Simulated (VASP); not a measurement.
Level of theory: PBE GGA, VASP's PBE PAW potentials (set 64) (plane waves; VASP).

A VASP calculation is set up with these files.

### KPOINTS
```
Automatic mesh
0
Gamma
8 8 8
0 0 0
```

**INCAR**
```
ALGO=Normal
EDIFF=1E-6
ENCUT=520
GGA=PE
ISIF=2
ISMEAR=0
LASPH=.True.
LCHARG=.False.
LMAXMIX=6
LREAL=.False.
LWAVE=.False.
NELM=100
PREC=Accurate
SIGMA=0.05
SYSTEM=GdN
```

**POSCAR**
```
GdN
1
    0.0000000000     2.4784340000     2.5299830000
    2.5289030000     0.0000000000     2.5299830000
    2.5289030000     2.4784340000     0.0000000000
Gd N
1 1
Direct
  0.0000000000   0.0000000000   0.0000000000
  0.4885390000   0.5114610000   0.5114610000
```

POTCAR, in this order: Gd_3 N (PBE.64 set). Program: vasp_std.

The resulting files:

**OSZICAR**
```
       N       E                     dE             d eps       ncg     rms          rms(c)
DAV:   1     0.440844574425E+02    0.44084E+02   -0.67760E+03  2090   0.117E+03
DAV:   2    -0.155457426086E+02   -0.59630E+02   -0.55764E+02  2887   0.235E+02
DAV:   3    -0.184321642677E+02   -0.28864E+01   -0.28194E+01  2755   0.420E+01
DAV:   4    -0.184742756721E+02   -0.42111E-01   -0.42040E-01  2639   0.460E+00
DAV:   5    -0.184749950901E+02   -0.71942E-03   -0.71929E-03  2813   0.500E-01    0.256E+01
DAV:   6    -0.163641733811E+02    0.21108E+01   -0.19451E+01  2432   0.263E+01    0.237E+01
DAV:   7    -0.161513384196E+02    0.21283E+00   -0.15269E+00  2434   0.803E+00    0.164E+01
DAV:   8    -0.161536804580E+02   -0.23420E-02   -0.13692E-01  2297   0.386E+00    0.600E+00
DAV:   9    -0.161481326245E+02    0.55478E-02   -0.17913E-02  2545   0.112E+00    0.573E-01
DAV:  10    -0.161484150228E+02   -0.28240E-03   -0.60226E-04  2947   0.230E-01    0.437E-01
DAV:  11    -0.161483988225E+02    0.16200E-04   -0.15630E-04  2622   0.942E-02    0.165E-02
DAV:  12    -0.161483998785E+02   -0.10559E-05   -0.86866E-06  2704   0.255E-02    0.147E-02
DAV:  13    -0.161483996054E+02    0.27304E-06   -0.24675E-06  2253   0.103E-02
   1 F= -.16148400E+02 E0= -.16148345E+02  d E =-.109593E-03
```

OUTCAR:
```
------------------------ aborting loop because EDIFF is reached ----------------------------------------
  FORCE on cell =-STRESS in cart. coord.  units (eV):
  Direction    XX          YY          ZZ          XY          YZ          ZX
  --------------------------------------------------------------------------------------
  Total       -0.9253445     -0.1974174     -1.0544903      0.0000000      0.0000000      0.0000000
  in kB      -46.7473395     -9.9733016    -53.2716346      0.0000000      0.0000000      0.0000000
  external PRESSURE =     -36.6640919 kB  Pullay stress =       0.0000000 kB
  volume of cell :       31.71
      direct lattice vectors                 reciprocal lattice vectors
     0.000000000  2.478434000  2.529983000    -0.197714187  0.201740292  0.197629786
     2.528903000  0.000000000  2.529983000     0.197714187 -0.201740292  0.197629786
     2.528903000  2.478434000  0.000000000     0.197714187  0.201740292 -0.197629786
 POSITION                                       TOTAL-FORCE (eV/Angst)
 -----------------------------------------------------------------------------------
      0.00000      0.00000      0.00000        -0.025738      0.000000      0.000000
      2.58687      2.47843      2.52998         0.025738      0.000000      0.000000
 -----------------------------------------------------------------------------------
    total drift:                               -0.000023      0.000000      0.000000
  FREE ENERGIE OF THE ION-ELECTRON SYSTEM (eV)
  ---------------------------------------------------
  free  energy   TOTEN  =       -16.1483996054 eV

  energy  without entropy=      -16.1482900121  energy(sigma->0) =      -16.14834481
```
(Selected blocks of OUTCAR.)

The 4f electrons are frozen in the core of the lanthanide potential, so 4f levels, which can set the real gap, and their magnetism are missing.

The compound is GdN in the rock salt structure. The cell was not relaxed at this level, atoms are displaced from their ideal sites.
